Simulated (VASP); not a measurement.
# Si (Fd-3m) in VASP: further runs

Runs on Si. Level: LDA. Tasks: density of states.

Program: VASP 6.6.1. These are calculated values, not measurements. Logs are shortened: lines on timing, memory, paths and dates and some standing lists are left out, and cuts for length are marked.

## Step 1: The cell of the first run

The structure is cubic, space group Fd-3m (No. 227). Conventional cell: a = 4.426 Å, b = 4.426 Å, c = 4.426 Å, α = 90.00°, β = 90.00°, γ = 90.00°. Si (site symmetry -43m) has 4 Si at 1.92 Å within 2.5 Å.

## Step 2: Density of states, LDA (volume scaled by 0.55)

The input, POSCAR:

```
Si
1.0
    0.0000000000      2.2128889362      2.2128889362
    2.2128889362      0.0000000000      2.2128889362
    2.2128889362      2.2128889362      0.0000000000
Si
2
Direct
   -0.1250000000     -0.1250000000     -0.1250000000
    0.1250000000      0.1250000000      0.1250000000
```

The input, INCAR.step1:

```
PREC     = Accurate       # precision mode
ENCUT    = 520            # plane-wave cutoff, eV
EDIFF    = 1E-7           # SCF threshold, eV
ISMEAR   = -1             # smearing method
SIGMA    = 0.1            # smearing width, eV
LREAL    = False          # projectors in reciprocal space
LASPH    = True           # aspherical terms in the spheres
NELM     = 80             # most SCF steps
ALGO     = Normal         # electronic algorithm
ISIF     = 2              # what is computed and relaxed
LWAVE    = False          # write WAVECAR
LCHARG   = True           # write CHGCAR
GGA      = CA             # functional
NBANDS   = 11             # bands
```

The input, KPOINTS.step1:

```
regular mesh
0
Gamma
  13 13 13
```

The input, INCAR.step2:

```
PREC     = Accurate       # precision mode
ENCUT    = 520            # plane-wave cutoff, eV
EDIFF    = 1E-7           # SCF threshold, eV
ISMEAR   = -5             # smearing method
SIGMA    = 0.1            # smearing width, eV
LREAL    = False          # projectors in reciprocal space
LASPH    = True           # aspherical terms in the spheres
NELM     = 80             # most SCF steps
ALGO     = Normal         # electronic algorithm
ISIF     = 2              # what is computed and relaxed
LWAVE    = False          # write WAVECAR
LCHARG   = False          # write CHGCAR
GGA      = CA             # functional
LORBIT   = 10             # projections on sites
NBANDS   = 11             # bands
NEDOS    = 2001           # points of the DOS
ICHARG   = 11             # starting density
```

The input, KPOINTS.step2:

```
regular mesh
0
Gamma
  20 20 20
```

Potentials or basis: VASP PAW LDA potentials, release 64 (Si).

Run with:

```bash
$ cat potpaw_LDA.64/Si/POTCAR > POTCAR
$ cp INCAR.step1 INCAR
$ cp KPOINTS.step1 KPOINTS
$ mpirun -np 1 vasp_std > vasp.out
$ cp INCAR.step2 INCAR
$ cp KPOINTS.step2 KPOINTS
$ mpirun -np 1 vasp_std > vasp.out
```

OUTCAR:

```text
PREC = Accurate
   ENCUT = 520
   EDIFF = 1E-7
   ISMEAR = -5
   LREAL = False
   LASPH = True
   NELM = 80
   ISIF = 2
   GGA = CA
   LORBIT = 10
   ICHARG = 11

 ion  position               nearest neighbor table
   1  0.875  0.875  0.875-   2 1.92   2 1.92   2 1.92   2 1.92
   2  0.125  0.125  0.125-   1 1.92   1 1.92   1 1.92   1 1.92

  LATTYP: Found a face centered cubic cell.
 ALAT       =     4.4257778724

  Lattice vectors:

 A1 = (   0.0000000000,   2.2128889362,   2.2128889362)
 A2 = (   2.2128889362,   0.0000000000,   2.2128889362)
 A3 = (   2.2128889362,   2.2128889362,   0.0000000000)

Analysis of symmetry for initial positions (statically):
=====================================================================
 Subroutine PRICEL returns:
 Original cell was already a primitive cell.

 Routine SETGRP: Setting up the symmetry group for a
 face centered cubic supercell.

 Subroutine GETGRP returns: Found 48 space group operations
 (whereof 12 operations were pure point group operations)
 out of a pool of 48 trial point group operations.

The static configuration has the point symmetry D_3d.
 The point group associated with its full space group is O_h .

Analysis of symmetry for dynamics (positions and initial velocities):
=====================================================================
 Subroutine PRICEL returns:
 Original cell was already a primitive cell.

 Routine SETGRP: Setting up the symmetry group for a
 face centered cubic supercell.

 Subroutine GETGRP returns: Found 48 space group operations
 (whereof 12 operations were pure point group operations)
 out of a pool of 48 trial point group operations.

The dynamic configuration has the point symmetry D_3d.
 The point group associated with its full space group is O_h .

 Subroutine INISYM returns: Found 48 space group operations
 (whereof 12 operations are pure point group operations),
 and found     1 'primitive' translations

----------------------------------------------------------------------------------------

                                     Primitive cell

  volume of cell :      21.6725

  direct lattice vectors                    reciprocal lattice vectors
     0.000000000  2.212888936  2.212888936    -0.225948981  0.225948981  0.225948981
     2.212888936  0.000000000  2.212888936     0.225948981 -0.225948981  0.225948981
     2.212888936  2.212888936  0.000000000     0.225948981  0.225948981 -0.225948981

  length of vectors
     3.129497546  3.129497546  3.129497546     0.391355115  0.391355115  0.391355115

  position of ions in fractional coordinates (direct lattice)
     0.875000000  0.875000000  0.875000000
     0.125000000  0.125000000  0.125000000

  ion indices of the primitive-cell ions
   primitive index   ion index
                 1           1
                 2           2

----------------------------------------------------------------------------------------

 KPOINTS: regular mesh

Automatic generation of k-mesh.
 Grid dimensions read from file:
 generate k-points for:   20   20   20

 Generating k-lattice:

  Cartesian coordinates                     Fractional coordinates (reciprocal lattice)
    -0.011297449  0.011297449  0.011297449     0.050000000  0.000000000  0.000000000
     0.011297449 -0.011297449  0.011297449     0.000000000  0.050000000  0.000000000
     0.011297449  0.011297449 -0.011297449     0.000000000  0.000000000  0.050000000

  Length of vectors
     0.019567756  0.019567756  0.019567756

  Shift w.r.t. Gamma in fractional coordinates (k-lattice)
     0.000000000  0.000000000  0.000000000

 TETIRR: Found   1093 inequivalent tetrahedra from    48000

 Subroutine IBZKPT returns following result:
 ===========================================

 Found    256 irreducible k-points:

 Following reciprocal coordinates:
            Coordinates               Weight
  0.000000  0.000000  0.000000      1.000000
  0.050000  0.000000  0.000000      8.000000
  0.100000  0.000000  0.000000      8.000000
  0.150000  0.000000  0.000000      8.000000
  0.200000  0.000000  0.000000      8.000000
  0.250000  0.000000  0.000000      8.000000
[... 16 lines left out ...]
 -0.400000  0.050000  0.000000     24.000000
 -0.350000  0.050000  0.000000     24.000000
 [... further k-points ...]
   k-points           NKPTS =    256   k-points in BZ     NKDIM =    256   number of bands    NBANDS=     11
   number of dos      NEDOS =   2001   number of ions     NIONS =      2
   total plane-waves  NPLWV =  13824
   dimension x,y,z NGX =    24 NGY =   24 NGZ =   24
   dimension x,y,z NGXF=    48 NGYF=   48 NGZF=   48
   ions per type =               2
   NGX,Y,Z   is equivalent  to a cutoff of  12.75, 12.75, 12.75 a.u.
   NGXF,Y,Z  is equivalent  to a cutoff of  25.50, 25.50, 25.50 a.u.
 SYSTEM =  unknown system
   PREC   = accura    normal or accurate (medium, high low for compatibility)
   ISTART =      0    job   : 0-new  1-cont  2-samecut
   ICHARG =     11    charge: 1-file 2-atom 10-const
   ISPIN  =      1    spin polarized calculation?
   LNONCOLLINEAR =      F non collinear calculations
   LSORBIT =      F    spin-orbit coupling
   LASPH  =      T    aspherical Exc in radial PAW
   ENCUT  =  520.0 eV  38.22 Ry    6.18 a.u.   5.82  5.82  5.82*2*pi/ulx,y,z
   NELM   =     80;   NELMIN=  2; NELMDL=  0     # of ELM steps
   EDIFF  = 0.1E-06   stopping-criterion for ELM
   LREAL  =      F    real-space projection
   EDIFFG = 0.1E-05   stopping-criterion for IOM
   NSW    =      0    number of steps for IOM
   IBRION =     -1    ionic relax: 0-MD 1-quasi-New 2-CG
   NFREE  =      0    steps in history (QN), initial steepest desc. (CG)
   ISIF   =      2    stress and relaxation
   ISYM   =      2    0-nonsym 1-usesym 2-fastsym
   POTIM  = 0.5000    time-step for ionic-motion
   TEBEG  =    0.0;   TEEND  =   0.0 temperature during run
   PSTRESS=    0.0 pullay stress
   NELECT =       8.0000    total number of electrons
   NUPDOWN=      -1.0000    fix difference up-down
   EMIN   =  10.00;   EMAX   =-10.00  energy-range for DOS
   EFERMI =   0.00;   METHOD = LEGACY
   ISMEAR =    -5;   SIGMA  =   0.10  broadening in eV -4-tet -1-fermi 0-gaus
   EFERMI_NEDOS =   21; number of points for ismear=-14 and -15
   IALGO  =     38    algorithm
   IMIX   =      4    mixing-type and parameters
     AMIX     =   0.40;   BMIX     =  1.00
     AMIX_MAG =   1.60;   BMIX_MAG =  1.00
  volume/ion in A,a.u.               =      10.84        73.13
  Fermi-wavevector in a.u.,A,eV,Ry     =   1.174362  2.219222 18.764140  1.379125
  Thomas-Fermi vector in A             =   2.310760
   LORBIT       =     10    0 simple, 1 ext, 2 COOP (PROOUT), +10 PAW based schemes
   GGA     = CA    functional components
   LHFCALC =     F    Hartree Fock is set to
   AEXX    =    0.0000 exact exchange contribution
   IVDW    =     0    specifies the selected vdW correction
   LEPSILON=     F    determine dielectric tensor
   LRPA    =     F    only Hartree local field effects (RPA)
 non-spin polarized calculation
 Fermi weights with tetrahedron method with Bloechl corrections
  energy-cutoff  :      520.00
  volume of cell :       21.67
 maximum number of plane-waves:       604

 number of electron       8.0000000 magnetization

 Free energy of the ion-electron system (eV)
  ---------------------------------------------------
  ext. energy  EPLUGINS =         0.00000000
  ---------------------------------------------------
  free energy    TOTEN  =        -5.58361365 eV

  energy without entropy =       -5.58361365  energy(sigma->0) =       -5.58361365

 E-fermi :  13.4488     XC(G=0): -12.1340

 val. band max:       13.4707863971   @ k =  -0.2000   0.1000   0.0000
 cond. band min:      13.2929510741   @ k =  -0.4500   0.5000   0.0500
 fundamental gap:     -0.1778353230
 Fermi energy:        13.4488262702

 k-point     1 :       0.0000    0.0000    0.0000
  band No.  band energies     occupation
      1      -3.2925      2.00000
      2      14.0405      0.00000
      3      14.0405      0.00000
      4      14.0405      0.00000
      5      16.5905      0.00000
      6      16.5905      0.00000
      7      16.5905      0.00000
      8      21.6823      0.00000
      9      21.6823      0.00000
     10      24.9374      0.00000
     11      25.1792      0.00000

 k-point     2 :       0.0500    0.0000    0.0000
  band No.  band energies     occupation
      1      -3.2391      2.00000
      2      13.5222      0.95301
      3      13.9340     -0.34795
      4      13.9340      0.00000
      5      16.7482      0.00000
      6      16.7482      0.00000
      7      16.8622      0.00000
      8      21.5081      0.00000
      9      21.5081      0.00000
     10      24.9528      0.00000
     11      25.3929      0.00000

 k-point     3 :       0.1000    0.0000    0.0000
  band No.  band energies     occupation
      1      -3.0792      2.00000
      2      12.3982      2.00498
      3      13.6822      0.90916
      4      13.6822     -0.00104
      5      17.1298      0.00000
      6      17.1298      0.00000
      7      17.2822      0.00000
      8      21.1126      0.00000
      9      21.1126      0.00000
     10      24.9129      0.00000
     11      25.9713      0.00000

 k-point     4 :       0.1500    0.0000    0.0000
  band No.  band energies     occupation
      1      -2.8136      2.00000
      2      11.0676      2.00000
      3      13.3883      1.93955
      4      13.3883      0.69126
      5      17.5382      0.00000
      6      17.5382      0.00000
      7      17.5571      0.00000
      8      20.7644      0.00000
      9      20.7644      0.00000
     10      24.6757      0.00000
     11      26.7400      0.00000

 k-point     5 :       0.2000    0.0000    0.0000
  band No.  band energies     occupation
      1      -2.4437      2.00000
      2       9.6769      2.00000
      3      13.1108      2.00000
      4      13.1108      2.25434
      5      17.6812      0.00000
      6      17.7265      0.00000
      7      17.7265      0.00000
      8      20.7684      0.00000
      9      20.7684      0.00000
     10      24.2502      0.00000
     11      27.5755      0.00000
[... 211 lines left out ...]
 k-point    21 :       0.5000    0.0500    0.0000
  band No.  band energies     occupation
      1       1.1183      2.00000
      2       3.1016      2.00000
      3      12.0626      2.00000
      4      12.2199      2.00000
      5      16.2252      0.00000
      6      16.6258      0.00000
      7      17.9231      0.00000
      8      22.4994      0.00000
      9      25.4791      0.00000
     10      26.0553      0.00000
     11      29.7065      0.00000

 k-point    22 :      -0.4500    0.0500    0.0000
  band No.  band energies     occupation
      1       0.9689      2.00000
      2       3.2812      2.00000
      3      11.9562      2.00000
      4      12.3416      2.00000
      5      16.3602      0.00000
      6      16.5339      0.00000
      7      17.9155      0.00000
      8      22.5268      0.00000
      9      25.2977      0.00000
     10      25.9014      0.00000
     11      29.5690      0.00000

 k-point    23 :      -0.4000    0.0500    0.0000
  band No.  band energies     occupation
      1       0.2812      2.00000
      2       4.1791      2.00000
      3      11.8977      2.00000
      4      12.5010      2.00000
      5      16.5630      0.00000
      6      16.6082      0.00000
      7      17.9129      0.00000
      8      22.6700      0.00000
      9      24.1102      0.00000
     10      25.2832      0.00000
     11      30.4203      0.00000

 k-point    24 :      -0.3500    0.0500    0.0000
  band No.  band energies     occupation
      1      -0.4611      2.00000
      2       5.3089      2.00000
      3      11.8954      2.00000
      4      12.6918      2.00000
      5      16.7099      0.00000
      6      16.9516      0.00000
      7      17.9159      0.00000
      8      22.8622      0.00000
      9      22.8881      0.00000
     10      24.3244      0.00000
     11      30.9670      0.00000

 [... further k-points ...]
[... 5 lines left out ...]
  --------------------------------------------------------------------------------------
  -------------------------------------------------------------------------------------
  Total       24.9227736     24.9227736     24.9227736     -0.0000000     -0.0000000      0.0000000
  in kB     1842.4601658   1842.4601658   1842.4601658     -0.0000000     -0.0000000      0.0000000
  external PRESSURE =    1842.4601658 kB  Pullay stress =       0.0000000 kB

 VOLUME and BASIS-vectors are now :
 -----------------------------------------------------------------------------
  energy-cutoff  :      520.00
  volume of cell :       21.67
      direct lattice vectors                 reciprocal lattice vectors
     0.000000000  2.212888936  2.212888936    -0.225948981  0.225948981  0.225948981
     2.212888936  0.000000000  2.212888936     0.225948981 -0.225948981  0.225948981
     2.212888936  2.212888936  0.000000000     0.225948981  0.225948981 -0.225948981

 POSITION                                       TOTAL-FORCE (eV/Angst)
 -----------------------------------------------------------------------------------
      3.87256      3.87256      3.87256        -0.000000     -0.000000     -0.000000
      0.55322      0.55322      0.55322         0.000000      0.000000      0.000000
 -----------------------------------------------------------------------------------
    total drift:                                0.000000      0.000000     -0.000000

  FREE ENERGIE OF THE ION-ELECTRON SYSTEM (eV)
  ---------------------------------------------------
  free  energy   TOTEN  =        -5.5836136547 eV

  energy  without entropy=       -5.5836136547  energy(sigma->0) =       -5.58361365

 total charge

# of ion       s       p       d       tot
------------------------------------------
    1        0.872   1.489   0.000   2.361
    2        0.872   1.489   0.000   2.361
--------------------------------------------------
tot          1.745   2.978   0.000   4.723
```

Run time: 70 s. Hardware: 1 thread of Intel Xeon 8259CL, shared host; peak memory 0.16 GiB.

Results:

| Quantity | Value |
| --- | --- |
| Valence electrons inside the program's atomic spheres | Si 2.36 |

Caveat: tetrahedron occupations give inexact forces and stress in metals.

(Continued in part 2 of 3.)
